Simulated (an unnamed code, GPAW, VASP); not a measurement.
## Code comparison for CrB (Cmcm, 4 atoms in the cell)

Self-consistent single point.

```
CrB
1.0
    1.45169    -3.89914     0.00000
    1.45169     3.89914     0.00000
    0.00000     0.00000     2.90195
Cr B
2 2
Cartesian
  1.45169  -2.76543   2.17646
  1.45169   2.76543   0.72549
  1.45169  -0.50642   2.17646
  1.45169   0.50642   0.72549
```

Shared settings, as the unnamed code writes them: kpoints.mp_grid.grid = 5 5 4; scf.occupations.method = fermi_dirac; scf.occupations.width = 0.1 eV. Potentials and cutoffs stand in the table.

| code | model | pressure (GPa) | largest force (eV/Å) | cutoff |
|---|---|---|---|---|
| VASP | PBEsol, VASP's PBE PAW potentials (set 64) | -3.67 | 0.052 | 400 eV |
| unnamed code | PBEsol, default PAW files made with PBE | -2.86 | 0.060 | default |
| GPAW | PBEsol, GPAW PAW datasets PBEsol (made by gpaw-setup) | – | 0.039 | 950 eV |

Size of the force on each atom (eV/Å): Sizes of forces hide their directions.

```json
[
 {"code": "VASP", "Cr1": "0.044", "Cr2": "0.044", "B3": "0.052", "B4": "0.052"},
 {"code": "unnamed code", "Cr1": "0.060", "Cr2": "0.060", "B3": "0.038", "B4": "0.038"},
 {"code": "GPAW", "Cr1": "0.039", "Cr2": "0.039", "B3": "0.001", "B4": "0.001"}
]
```

A dash marks a value that a program does not give, or that is left out as unsure.

On the unnamed code's run: spin polarisation is off.

The spread over the programs that give each value: pressure within 0.81 GPa; largest force within 0.021 eV/Å.

The unnamed code's pressure is given at a fixed set of plane waves, as the other plane-wave codes print theirs; with its correction for the finite basis it is -2.66 GPa. The pressure of GPAW is left out: its cutoff lies under the one at which its stress was checked. In the force vectors, GPAW (by 0.082) lies more than 0.08 eV/Å from the median of the plane-wave programs. Its datasets treat only 18 electrons in the cell, with the 3s and 3p shells of Cr frozen in the core.

On the base mesh (8 8 8) the same programs gave: the unnamed code pressure -2.91 GPa; VASP pressure -3.73 GPa. The forces on Cr are not converged on the 5 5 4 mesh: on 8 8 8 their size is 0.011 eV/Å in the unnamed code, 0.004 in VASP and 0.080 in GPAW.

VASP's run is marked for a possible Pulay error in its stress at this cutoff; no cutoff test was made.

The starting cell comes from a database of computed structures (which also holds hypothetical and non-ambient phases and stackings), without a prior relaxation at this level.

Left out of this page: Quantum ESPRESSO, ABINIT and Elk (not drawn, or without a comparable value); CP2K (on another mesh).

Keys are those of the unnamed code.
